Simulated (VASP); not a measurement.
Computed with AM05 GGA, VASP's PBE PAW potentials (set 64) (plane waves; VASP).

The input files of a VASP run:

### POSCAR
```
Cr
1
    2.8099604082     0.0000000000     0.0000000000
   -0.0000000000     2.8099604082    -0.0000000000
    0.0000000000     0.0000000000     2.8099604082
Cr
2
Direct
  0.0000000000   0.0000000000   0.0000000000
  0.5000000000   0.5000000000   0.5000000000
```

KPOINTS:
```
Automatic mesh
0
Gamma
12 12 12
0 0 0
```

**INCAR**
```
# general
SYSTEM =Cr
PREC   =Accurate
ENCUT  =520   # plane-wave cut-off (eV)
LREAL  =.FALSE.
LASPH  =.TRUE.

# electronic loop
EDIFF  =1E-6   # SCF stop (eV)
NELM   =100   # most electronic steps
ALGO   =Normal   # blocked Davidson
LMAXMIX=4   # l cut-off of mixed one-centre charges

# smearing
ISMEAR =1   # Methfessel-Paxton
SIGMA  =0.1   # width (eV)

# functional
GGA    =AM   # AM05

# ions
IBRION =2
NSW    =60
ISIF   =3
EDIFFG =-0.01

# output
LWAVE  =.FALSE.
LCHARG =.FALSE.
```

POTCAR, in this order: Cr_pv (PBE.64 set). Program: vasp_std.

The resulting files:

### OSZICAR
```
       N       E                     dE             d eps       ncg     rms          rms(c)
DAV:   1     0.231130192776E+03    0.23113E+03   -0.14355E+04  2688   0.187E+03
DAV:   2    -0.157367247195E+02   -0.24687E+03   -0.24490E+03  2840   0.506E+02
DAV:   3    -0.235521288762E+02   -0.78154E+01   -0.77545E+01  3528   0.104E+02
DAV:   4    -0.236494240274E+02   -0.97295E-01   -0.97201E-01  3216   0.117E+01
DAV:   5    -0.236514362432E+02   -0.20122E-02   -0.20122E-02  3576   0.135E+00    0.203E+01
DAV:   6    -0.200797869607E+02    0.35716E+01   -0.19747E+01  2816   0.545E+01    0.265E+00
DAV:   7    -0.200397714000E+02    0.40016E-01   -0.18817E-01  2920   0.497E+00    0.160E+00
DAV:   8    -0.200127673900E+02    0.27004E-01   -0.23852E-02  3464   0.224E+00    0.177E-01
DAV:   9    -0.200126081867E+02    0.15920E-03   -0.21461E-03  3128   0.490E-01    0.950E-02
DAV:  10    -0.200126357781E+02   -0.27591E-04   -0.13524E-04  3520   0.131E-01    0.447E-02
DAV:  11    -0.200126162221E+02    0.19556E-04   -0.13173E-04  2872   0.142E-01    0.431E-03
DAV:  12    -0.200126162897E+02   -0.67654E-07   -0.10527E-06  1728   0.127E-02
   1 F= -.20012616E+02 E0= -.20012671E+02  d E =-.200126E+02
       N       E                     dE             d eps       ncg     rms          rms(c)
DAV:   1    -0.200149774493E+02   -0.23612E-02   -0.51907E-02  2792   0.345E+00    0.427E-01
DAV:   2    -0.200126554363E+02    0.23220E-02   -0.15855E-02  2840   0.143E+00    0.765E-02
DAV:   3    -0.200126025588E+02    0.52877E-04   -0.19997E-04  2744   0.189E-01    0.410E-02
DAV:   4    -0.200125824557E+02    0.20103E-04   -0.42672E-05  2824   0.837E-02    0.752E-03
DAV:   5    -0.200125817193E+02    0.73642E-06   -0.91940E-06  2864   0.372E-02
   2 F= -.20012582E+02 E0= -.20012643E+02  d E =0.345704E-04
       N       E                     dE             d eps       ncg     rms          rms(c)
DAV:   1    -0.200133651311E+02   -0.78268E-03   -0.15670E-02  2792   0.190E+00    0.236E-01
DAV:   2    -0.200126509650E+02    0.71417E-03   -0.49025E-03  2840   0.793E-01    0.418E-02
DAV:   3    -0.200126355864E+02    0.15379E-04   -0.64608E-05  2744   0.107E-01    0.222E-02
DAV:   4    -0.200126311194E+02    0.44670E-05   -0.12896E-05  2832   0.463E-02    0.415E-03
DAV:   5    -0.200126310911E+02    0.28290E-07   -0.24966E-06  2240   0.195E-02
   3 F= -.20012631E+02 E0= -.20012689E+02  d E =-.148014E-04
```

OUTCAR:
```
------------------------ aborting loop because EDIFF is reached ----------------------------------------
  FORCE on cell =-STRESS in cart. coord.  units (eV):
  Direction    XX          YY          ZZ          XY          YZ          ZX
  --------------------------------------------------------------------------------------
  Total       -0.0023740     -0.0023740     -0.0023740      0.0000000     -0.0000000     -0.0000000
  in kB       -0.1716230     -0.1716230     -0.1716230      0.0000000     -0.0000000     -0.0000000
  external PRESSURE =      -0.1716230 kB  Pullay stress =       0.0000000 kB
  volume of cell :       22.16
      direct lattice vectors                 reciprocal lattice vectors
     2.808915332 -0.000000000  0.000000000     0.356009307 -0.000000000  0.000000000
     0.000000000  2.808915332  0.000000000     0.000000000  0.356009307  0.000000000
    -0.000000000 -0.000000000  2.808915332    -0.000000000  0.000000000  0.356009307
 POSITION                                       TOTAL-FORCE (eV/Angst)
 -----------------------------------------------------------------------------------
      0.00000      0.00000      0.00000        -0.000000     -0.000000     -0.000000
      1.40446      1.40446      1.40446         0.000000      0.000000      0.000000
 -----------------------------------------------------------------------------------
    total drift:                                0.000000      0.000000     -0.000000
  FREE ENERGIE OF THE ION-ELECTRON SYSTEM (eV)
  ---------------------------------------------------
  free  energy   TOTEN  =       -20.0126310911 eV

  energy  without entropy=      -20.0128034029  energy(sigma->0) =      -20.01268853

 reached required accuracy - stopping structural energy minimisation
```
(Selected blocks of OUTCAR.)

CONTCAR:
```
Cr
   1.00000000000000
     2.8089153319706952   -0.0000000000000000    0.0000000000000000
     0.0000000000000000    2.8089153319706952    0.0000000000000000
    -0.0000000000000000   -0.0000000000000000    2.8089153319706952
  Cr
     2
Direct
     0.0000000000000000    0.0000000000000000    0.0000000000000000
     0.5000000000000000    0.5000000000000000    0.5000000000000000
```

File OUTCAR:
```
 val. band max:       11.4932140488   @ k =   0.2500   0.0833   0.0833

 cond. band min:      11.5264206157   @ k =   0.1667   0.1667   0.0833


 Fermi energy:        11.4940383137

 k-point     1 :       0.0000    0.0000    0.0000
  band No.  band energies     occupation
      1     -31.7662      2.00000
      2     -31.7662      2.00000
      3     -31.7662      2.00000
      4     -31.0448      2.00000
      5     -31.0448      2.00000
      6     -31.0448      2.00000
      7       3.3953      2.00000
      8       6.7974      2.00000
      9       6.7974      2.00000
     10      10.4640      2.00000
     11      10.4640      2.00000
     12      10.4640      2.00000
     13      12.5808     -0.00000
     14      12.5808     -0.00000
     15      14.0346      0.00000
     16      14.0346      0.00000

 k-point     2 :       0.0833    0.0000    0.0000
  band No.  band energies     occupation
      1     -31.7674      2.00000
      2     -31.7532      2.00000
      3     -31.7532      2.00000
      4     -31.0714      2.00000
      5     -31.0563      2.00000
      6     -31.0563      2.00000
      7       3.5542      2.00000
      8       6.8802      2.00000
      9       6.8930      2.00000
     10      10.4562      2.00000
     11      10.4562      2.00000
     12      10.5185      2.00000
     13      12.4647     -0.00000
     14      12.6249     -0.00000
     15      13.8223      0.00000
     16      13.8223      0.00000

 k-point     3 :       0.1667    0.0000    0.0000
  band No.  band energies     occupation
      1     -31.7683      2.00000
      2     -31.7152      2.00000
      3     -31.7152      2.00000
      4     -31.1461      2.00000
      5     -31.0902      2.00000
      6     -31.0902      2.00000
      7       4.0168      2.00000
      8       7.1255      2.00000
      9       7.1524      2.00000
     10      10.4440      2.00000
     11      10.4440      2.00000
     12      10.6793      2.00000
     13      12.1278     -0.00000
...
```

The crystal is non-magnetic bcc Cr, in the two-atom cubic cell that could also hold antiferromagnetic order. This run relaxes it. Symmetry was kept, so distortions that lower it aren't found. The start is the result of an earlier pass. The run is not spin-polarised, so no magnetic state was tried.
